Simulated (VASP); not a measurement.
Wanted: the native input for a VASP 6.6.1 run.

```yaml
Task: relaxation of the atoms
Functional: PBEsol
Potentials_or_basis: VASP PAW PBE potentials, release 64 (Sr_sv, O, Mo_sv)
Cutoff: 520 eV
k_mesh: 10 × 10 × 1
Occupations: methfessel-paxton, width 0.1 eV
Spin: no spin polarisation
Dipole_correction: yes
Further_INCAR_settings: ALGO = Normal; EDIFF = 1e-06; IBRION = 2; EDIFFG = -0.01; NSW = 90
```

The structure of SrMoO3 lies in POSCAR:

```
SrMoO3
1.0
    3.9531100000      0.0000000000      0.0000000000
    0.0000000000      3.9531100000      0.0000000000
    0.0000000000      0.0000000000     10.9296650000
Sr O Mo
2 6 2
Direct
    0.0000000000      0.0000000000      0.2287352800
    0.0000000000      0.0000000000      0.5904215700
    0.5000000000      0.5000000000      0.2287352800
    0.0000000000      0.5000000000      0.4095784300
    0.5000000000      0.0000000000      0.4095784300
    0.5000000000      0.5000000000      0.5904215700
    0.0000000000      0.5000000000      0.7712647200
    0.5000000000      0.0000000000      0.7712647200
    0.5000000000      0.5000000000      0.4095784300
    0.5000000000      0.5000000000      0.7712647200
```

The cell was built by a generator and needn't be a form met in nature.

The input as run:

INCAR

```
SYSTEM = SrMoO3
PREC = Accurate ; ENCUT = 520
EDIFF = 1E-6 ; ISMEAR = 1
SIGMA = 0.1 ; LREAL = .False.
LASPH = .True. ; NELM = 120
ALGO = Normal ; ISIF = 2
LWAVE = .False. ; LCHARG = .False.
LDIPOL = .True. ; IDIPOL = 3
DIPOL = 0.5 0.5 0.518 ; GGA = PS
IBRION = 2 ; NSW = 90
EDIFFG = -0.01 ; KPAR = 4
```

KPOINTS

```
regular mesh
0
Gamma
  10 10 1
  0 0 0
```

Potentials or basis: VASP PAW PBE potentials, release 64 (Sr_sv, O, Mo_sv).

Launch:

```bash
$ cat potpaw_PBE.64/Sr_sv/POTCAR potpaw_PBE.64/O/POTCAR potpaw_PBE.64/Mo_sv/POTCAR > POTCAR
$ mpirun -np 4 vasp_std > vasp.out
```

Results of the run:

```
Energy gained by relaxing    : 30.2 meV/atom
Ionic steps                  : 23
Largest force after relaxing : 0.004 eV/Å
Band gap on the k mesh       : none (metal or under the smearing width)
```

Caveat: the PAW data sets were made with another functional, which shifts forces and pressure a little.

Run time: 14 min on 4 MPI ranks on Intel(R) Xeon(R) Platinum 8259CL CPU @ 2.50GHz (Skylake/Cascade Lake) (shared host), peak memory 0.37 GiB a rank.
